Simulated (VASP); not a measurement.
Level of theory: HSE06 screened hybrid, VASP's PBE PAW potentials (set 64) (plane waves; VASP).

The input files of a VASP run:

File POSCAR:
```
Al35ScN36
9.3865350
  0.5000000167  -0.8660254309   0.0000000000
  0.5000000167   0.8660254309   0.0000000000
  0.0000000000   0.0000000000   1.0674016147
Al N Sc
35 36 1
Cart
  0.1662673876  -0.0964343806   0.2663893454
  0.1654291396   0.0957563435   1.0669905297
  0.1662894280  -0.0963642117   0.7999806269
  0.1634415297   0.0966634648   0.5337179187
  0.3296908910   0.1943890673   0.2630164224
  0.3330088421   0.3860642511   1.0670122246
  0.3320281315   0.1930396835   0.8041924140
  0.3311085551   0.3870504053   0.5336435069
  0.4998684484   0.4812487030   0.2663841498
  0.4998565633   0.6734790013   1.0668316448
  0.4997357352   0.4810528865   0.7999783840
  0.4996585353   0.6734901509   0.5333540105
  0.3329117469  -0.3848534021   0.2667671928
  0.3322524615  -0.1932149991   1.0669366727
  0.3333785161  -0.3852572765   0.8003731327
  0.3320637240  -0.1951173644   0.5338281050
  0.4996815751  -0.1000947826   0.2630378410
  0.4997442333   0.0962058446   0.0008328330
  0.4996775970  -0.0973165729   0.8042445573
  0.6696370143   0.1943015632   0.2630810280
  0.6666725245   0.3858930390   1.0669595136
  0.6672671258   0.1927813131   0.8041945662
  0.6681131111   0.3870224476   0.5338252900
  0.4997462153  -0.6738085554   0.2667547790
  0.4998903183  -0.4811753364   1.0673448054
  0.4996273040  -0.6732857430   0.8002437383
  0.4996374888  -0.4811709780   0.5325701056
  0.6666224588  -0.3847080068   0.2667076437
  0.6673871411  -0.1930948329   1.0670057930
  0.6659915137  -0.3850655182   0.8002758397
  0.6672767585  -0.1950769019   0.5338069811
  0.8332402144  -0.0962964220   0.2664059532
  0.8342009627   0.0957834074   1.0670300437
  0.8332077047  -0.0963749422   0.8000949136
  0.8356231539   0.0966516345   0.5337421532
  0.1666263172  -0.0961119597   0.4712102701
  0.1650427559   0.0952666685   0.2025774099
  0.1662527061  -0.0963667076   1.0038712458
  0.1665234941   0.0963232450   0.7382318034
  0.3192722839   0.2002663755   0.4647808942
  0.3332022626   0.3865436204   0.2026289577
  0.3321898588   0.1930207441   1.0080555453
  0.3329111013   0.3846898697   0.7381485114
  0.4996590097   0.4807271846   0.4711611851
  0.4997347625   0.6735303182   0.2038212711
  0.4998469820   0.4812731419   1.0038697515
  0.4997494073   0.6734267455   0.7372839781
  0.3331127664  -0.3849586319   0.4707608771
  0.3316221947  -0.1932721569   0.2025008057
  0.3335441105  -0.3852061208   1.0041465850
  0.3332864274  -0.1924965469   0.7383419798
  0.4996609149  -0.1118475026   0.4648159925
  0.4996600997   0.0961932309   0.2086101897
  0.4997901936  -0.0972596088   1.0080934515
  0.4995497462   0.0961772525   0.7509641152
  0.6796882527   0.2002097219   0.4649161069
  0.6664020778   0.3863820529   0.2025708913
  0.6673444530   0.1928254043   1.0080427539
  0.6664577609   0.3844929204   0.7383281485
  0.4995539671  -0.6734833762   0.4706874054
  0.4998439720  -0.4811498712   0.2044225053
  0.4998262646  -0.6732108696   1.0040719469
  0.4997089535  -0.4812065654   0.7368842852
  0.6661648756  -0.3849337139   0.4706651415
  0.6678616795  -0.1930985956   0.2025820687
  0.6661649146  -0.3850734694   1.0041277476
  0.6661383932  -0.1923344754   0.7383043008
  0.8327074122  -0.0961205630   0.4711894586
  0.8344083063   0.0953674519   0.2026351064
  0.8334479341  -0.0963655288   1.0040070058
  0.8328408979   0.0962193683   0.7382361012
  0.4994641448   0.0962413045   0.5271030459
```

File KPOINTS:
```
Automatic mesh
0
Gamma
1 1 1
0 0 0
```

INCAR:
```
# general
SYSTEM   = Al35ScN36
PREC     = Normal
ENCUT    = 400
LREAL    = Auto
LASPH    = .TRUE.
ISYM     = 0
NELECT   = 297.0

# electronic loop
EDIFF    = 1E-5
NELM     = 50
NELMIN   = 4
ALGO     = Normal
LMAXMIX  = 4

# smearing
ISMEAR   = 0
SIGMA    = 0.05

# functional
GGA      = PE
LHFCALC  = .TRUE.
AEXX     = 0.25
HFSCREEN = 0.2
PRECFOCK = Fast

# spin
ISPIN    = 2
MAGMOM   = 72*0.0139
NUPDOWN  = 1

# ions
ISIF     = 0

# output
LWAVE    = .FALSE.
LCHARG   = .FALSE.
LORBIT   = 10
```

POTCAR, in this order: Al N Sc_sv (PBE.64 set). Program: vasp_gam. Read from the step before: WAVECAR.

The cell is charged, with a uniform compensating background. The supercell is sampled at Γ alone, which is coarse: total energies, pressure and levels can be off, energies of defects by several tenths of an eV.

### Question
Estimate the energy per atom (σ→0).

### Answer

The energy per atom (σ→0) comes out as -8.607 eV/atom.

OSZICAR:
```
...
DAV:   4    -0.619695701023E+03    0.74049E-02   -0.50525E-03  1168   0.221E-01    0.131E+01
DAV:   5    -0.619693205631E+03    0.24954E-02   -0.21823E-03   904   0.119E-01    0.764E+00
DAV:   6    -0.619692393686E+03    0.81195E-03   -0.38617E-04  1152   0.621E-02    0.441E+00
DAV:   7    -0.619692102764E+03    0.29092E-03   -0.13629E-04   904   0.334E-02    0.255E+00
DAV:   8    -0.619692019368E+03    0.83395E-04   -0.57434E-05   888   0.211E-02    0.147E+00
DAV:   9    -0.619691992605E+03    0.26764E-04   -0.96891E-06   424   0.104E-02    0.858E-01
DAV:  10    -0.619691986426E+03    0.61790E-05   -0.66256E-06   424   0.101E-02
   1 F= -.61969199E+03 E0= -.61969199E+03  d E =-.382560E-27  mag=     1.0000
```

The cell is a supercell with a defect, built from AlN (wurtzite): Sc_Al, charge -1. The extra electron isn't bound at Sc: its spin is spread over the whole cell, as in a conduction-band state. NUPDOWN holds the cell moment at 1 μB. The cell's shape comes from a PBE relaxation.
